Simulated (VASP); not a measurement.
# LiPt8 (Pt(100)-(2x1)-Li, hollow site) in VASP: single point with PBE+D3(BJ)

Aim: the single point of LiPt8 (Pt(100)-(2x1)-Li, hollow site) with PBE+D3(BJ).

All numbers are computed with VASP 6.6.1; they aren't measurements. Logs are shortened: lines on timing, memory, paths and dates and some standing lists are left out, and cuts for length are marked.

**1. The cell of the first run**

The cell holds a slab with vacuum, 9 atoms: a = 5.544 Å, b = 2.772 Å, c = 24.726 Å, α = 90.00°, β = 90.00°, γ = 90.00°.

**2. Single point, PBE+D3(BJ)**

Input file INCAR:

```
  PREC = Accurate
  ENCUT = 520
  EDIFF = 1E-6
  ISMEAR = -1
  SIGMA = 0.05
  LREAL = F
  LASPH = T
  NELM = 60
  ALGO = Normal
  ISIF = 2
  LWAVE = F
  LCHARG = T
  LDIPOL = T
  IDIPOL = 3
  DIPOL = 0.5 0.5 0.484
  GGA = PE
  IVDW = 12
  LVHAR = T
  LVACPOTAV = T
  NBANDS = 52
  KPAR = 4
```

Input file KPOINTS:

```
Automatic mesh
0
Gamma
  12 22 1
```

Input file POSCAR:

```
LiPt8
1.0
    5.5437171645      0.0000000000      0.0000000000
    0.0000000000      2.7718585823      0.0000000000
    0.0000000000      0.0000000000     24.7257475450
Pt Li
8 1
Direct
    0.2500000000      0.5000000000      0.3437712039
    0.7500000000      0.5000000000      0.3437712039
    0.0000000000      0.0000000000      0.4230407991
    0.5000000000      0.0000000000      0.4230407991
    0.2500000000      0.5000000000      0.5037380581
    0.7500000000      0.5000000000      0.5024485716
   -0.0051540369      0.0000000000      0.5833579489
    0.5051540369      0.0000000000      0.5833579489
    0.2500000000      0.5000000000      0.6486464289
```

Potentials or basis: VASP PAW PBE potentials, release 64 (Pt, Li_sv).

Command:

```sh
$ cat potpaw_PBE.64/Pt/POTCAR potpaw_PBE.64/Li_sv/POTCAR > POTCAR
$ mpirun -np 4 vasp_std > vasp.out
```

OUTCAR:

```text
PREC = Accurate
   ENCUT = 520
   EDIFF = 1E-6
   ISMEAR = -1
   LREAL = F
   LASPH = T
   NELM = 60
   ISIF = 2
   GGA = PE
   IVDW = 12
 IVDW          = 12

 ion  position               nearest neighbor table
   1  0.250  0.500  0.344-   3 2.77   4 2.77   3 2.77   4 2.77   2 2.77   2 2.77
   2  0.750  0.500  0.344-   3 2.77   4 2.77   3 2.77   4 2.77   1 2.77   1 2.77
   3  0.000  0.000  0.423-   1 2.77   2 2.77   1 2.77   2 2.77   4 2.77   4 2.77   6 2.77   6 2.77
                             5 2.80   5 2.80
   4  0.500  0.000  0.423-   1 2.77   2 2.77   1 2.77   2 2.77   3 2.77   3 2.77   6 2.77   6 2.77
                             5 2.80   5 2.80
   5  0.250  0.500  0.504-   6 2.77   6 2.77   8 2.79   7 2.79   8 2.79   7 2.79   4 2.80   4 2.80
                             3 2.80   3 2.80
   6  0.750  0.500  0.502-   5 2.77   5 2.77   3 2.77   3 2.77   4 2.77   4 2.77   8 2.79   7 2.79
                             8 2.79   7 2.79
   7  0.995  0.000  0.583-   9 2.55   9 2.55   8 2.71   6 2.79   6 2.79   5 2.79   5 2.79   8 2.83

   8  0.505  0.000  0.583-   9 2.55   9 2.55   7 2.71   6 2.79   6 2.79   5 2.79   5 2.79   7 2.83

   9  0.250  0.500  0.649-   7 2.55   8 2.55   7 2.55   8 2.55

  LATTYP: Found a simple orthorhombic cell.
 ALAT       =     2.7718585823
 B/A-ratio  =     2.0000000000
 C/A-ratio  =     8.9202774279

  Lattice vectors:

 A1 = (   0.0000000000,  -2.7718585823,   0.0000000000)
 A2 = (   5.5437171645,   0.0000000000,   0.0000000000)
 A3 = (   0.0000000000,   0.0000000000,  24.7257475450)

Analysis of symmetry for initial positions (statically):
=====================================================================
 Subroutine PRICEL returns:
 Original cell was already a primitive cell.

 Routine SETGRP: Setting up the symmetry group for a
 simple orthorhombic supercell.

 Subroutine GETGRP returns: Found  4 space group operations
 (whereof  2 operations were pure point group operations)
 out of a pool of  8 trial point group operations.

The static configuration has the point symmetry C_1h.
 The point group associated with its full space group is C_2v.

Analysis of symmetry for dynamics (positions and initial velocities):
=====================================================================
 Subroutine PRICEL returns:
 Original cell was already a primitive cell.

 Routine SETGRP: Setting up the symmetry group for a
 simple orthorhombic supercell.

[... 130 lines left out ...]
   NELECT =      83.0000    total number of electrons
   NUPDOWN=      -1.0000    fix difference up-down
   EMIN   =  10.00;   EMAX   =-10.00  energy-range for DOS
   EFERMI =   0.00;   METHOD = LEGACY
   ISMEAR =    -1;   SIGMA  =   0.05  broadening in eV -4-tet -1-fermi 0-gaus
   EFERMI_NEDOS =   21; number of points for ismear=-14 and -15
   IALGO  =     38    algorithm
   IMIX   =      4    mixing-type and parameters
     AMIX     =   0.40;   BMIX     =  1.00
     AMIX_MAG =   1.60;   BMIX_MAG =  1.00
  volume/ion in A,a.u.               =      42.22       284.89
  Fermi-wavevector in a.u.,A,eV,Ry     =   0.985962  1.863199 13.226520  0.972122
  Thomas-Fermi vector in A             =   2.117308
   LORBIT       =      0    0 simple, 1 ext, 2 COOP (PROOUT), +10 PAW based schemes
   GGA     = PE    functional components
   LHFCALC =     F    Hartree Fock is set to
   AEXX    =    0.0000 exact exchange contribution
   IVDW    =    12    specifies the selected vdW correction
   LEPSILON=     F    determine dielectric tensor
   LRPA    =     F    only Hartree local field effects (RPA)
 non-spin polarized calculation
  energy-cutoff  :      520.00
  volume of cell :      379.95
 maximum number of plane-waves:     10304
 NGX is ok and might be reduce to    42
   NGX = 21   NGY = 11   NGZ = 91

 dipolmoment           0.000000      0.000000      0.078386 electrons x Angstroem

 number of electron      82.9999998 magnetization

 dipolmoment           0.000000      0.000000     -0.240604 electrons x Angstroem

 Free energy of the ion-electron system (eV)
  ---------------------------------------------------
  ext. energy  EPLUGINS =         0.00000000
  ---------------------------------------------------
  free energy    TOTEN  =       -48.80019550 eV

  energy without entropy =      -48.67526916  energy(sigma->0) =      -48.73773233

 E-fermi :   0.7662     XC(G=0):  -5.3506

 val. band max:        0.7634359361   @ k =   0.4167   0.0909   0.0000
 cond. band min:       0.7670299618   @ k =   0.4167   0.5000   0.0000
 fundamental gap:      0.0035940257
 Fermi energy:         0.7662343577

 k-point     1 :       0.0000    0.0000    0.0000
  band No.  band energies     occupation
      1     -45.0504      2.00000
      2      -8.6508      2.00000
      3      -6.9590      2.00000
      4      -5.9861      2.00000
      5      -5.9858      2.00000
      6      -5.8134      2.00000
[... 1309 lines left out ...]
     51       4.4749      0.00000
     52       4.7016      0.00000

 [... further k-points ...]

------------------------ aborting loop because EDIFF is reached ----------------------------------------

 Edisp (eV)   -4.70618

 E8    (eV) :    -2.2319

  FORCE on cell =-STRESS in cart. coord.  units (eV):
  Direction    XX          YY          ZZ          XY          YZ          ZX
  --------------------------------------------------------------------------------------
  -------------------------------------------------------------------------------------
  Total      -6.81916    -5.87026    -1.41898     0.00000     0.00000     0.00000
  in kB     -28.75543   -24.75407    -5.98364     0.00000     0.00000     0.00000
  external pressure =      -19.83 kB  Pullay stress =        0.00 kB

 VOLUME and BASIS-vectors are now :
 -----------------------------------------------------------------------------
  energy-cutoff  :      520.00
  volume of cell :      379.95
      direct lattice vectors                 reciprocal lattice vectors
     5.543717165  0.000000000  0.000000000     0.180384383  0.000000000  0.000000000
     0.000000000  2.771858582  0.000000000     0.000000000  0.360768766  0.000000000
     0.000000000  0.000000000 24.725747545     0.000000000  0.000000000  0.040443671

 POSITION                                       TOTAL-FORCE (eV/Angst)
 -----------------------------------------------------------------------------------
      1.38593      1.38593      8.50000         0.000000      0.000000      0.177953
      4.15779      1.38593      8.50000         0.000000      0.000000      0.160468
      0.00000      0.00000     10.46000         0.087984      0.000000     -0.059467
      2.77186      0.00000     10.46000        -0.087984      0.000000     -0.059467
      1.38593      1.38593     12.45530         0.000000      0.000000     -0.056853
      4.15779      1.38593     12.42342         0.000000      0.000000     -0.066377
      5.51514      0.00000     14.42396        -0.013444      0.000000     -0.048722
      2.80043      0.00000     14.42396         0.013444      0.000000     -0.048722
      1.38593      1.38593     16.03827         0.000000      0.000000      0.001186
 -----------------------------------------------------------------------------------
    total drift:                                0.000000     -0.000000     -0.000357

  FREE ENERGIE OF THE ION-ELECTRON SYSTEM (eV)
  ---------------------------------------------------
  free  energy   TOTEN  =       -53.5063726866 eV

  energy  without entropy=      -53.3814463396  energy(sigma->0) =      -53.44390951

 vacuum level on the upper side and lower side of the slab         3.601         6.433
```

OSZICAR:

```text
N       E                     dE             d eps       ncg     rms          rms(c)
DAV:   1     0.576715148955E+03    0.57672E+03   -0.35488E+04  8768   0.136E+03
DAV:   2    -0.620213863879E+01   -0.58292E+03   -0.54093E+03 10480   0.284E+02
DAV:   3    -0.496194661549E+02   -0.43417E+02   -0.40547E+02 12024   0.698E+01
[... 26 lines left out ...]
DAV:  30    -0.488001820017E+02   -0.17205E-04   -0.14820E-06  6776   0.318E-03    0.314E-03
DAV:  31    -0.488001882116E+02   -0.62099E-05   -0.45421E-07  6616   0.196E-03    0.202E-03
DAV:  32    -0.488001929223E+02   -0.47108E-05   -0.50426E-07  6072   0.224E-03    0.847E-04
DAV:  33    -0.488001946741E+02   -0.17518E-05   -0.12760E-07  6196   0.118E-03    0.938E-04
DAV:  34    -0.488001955028E+02   -0.82875E-06   -0.63237E-08  5848   0.920E-04
   1 F= -.53506373E+02 E0= -.53443910E+02  d E =-.124926E+00
```

Wall time 17 min (4 MPI ranks of Intel Xeon Platinum 8488C (Sapphire Rapids), shared host); peak memory 1.2 GiB.

What came out:

* Free energy: -53.5064 eV
* Largest force: 0.178 eV/Å
* Dispersion energy per atom: -0.523 eV

Forces on the atoms (eV/Å):
```
Pt   0.000  0.000  0.178
Pt   0.000  0.000  0.160
Pt   0.088  0.000 -0.059
Pt  -0.088  0.000 -0.059
Pt   0.000  0.000 -0.057
Pt   0.000  0.000 -0.066
Pt  -0.013  0.000 -0.049
Pt   0.013  0.000 -0.049
Li   0.000  0.000  0.001
```

Levels at points of the mesh, in eV from the Fermi level:
```tsv
k point	band 40	band 41	band 42	band 43	band 44	band 45
(0.00, 0.00, 0.00)	-0.16	-0.08	-0.07	0.12	0.19	0.22
(0.50, 0.00, 0.00)	-0.62	-0.59	-0.32	-0.19	0.01	0.03
(0.00, 0.50, 0.00)	0.79	0.95	1.01	1.08	1.83	1.86
(0.50, 0.50, 0.00)	0.13	0.14	2.46	2.47	2.63	2.66
```

Caveat: the cutoff is under 1.25 times the usual one of these potentials, so pressure, stress and relaxed cells hold a basis-set (Pulay) error; spin-orbit coupling is left out, which moves the levels of the heavy elements.
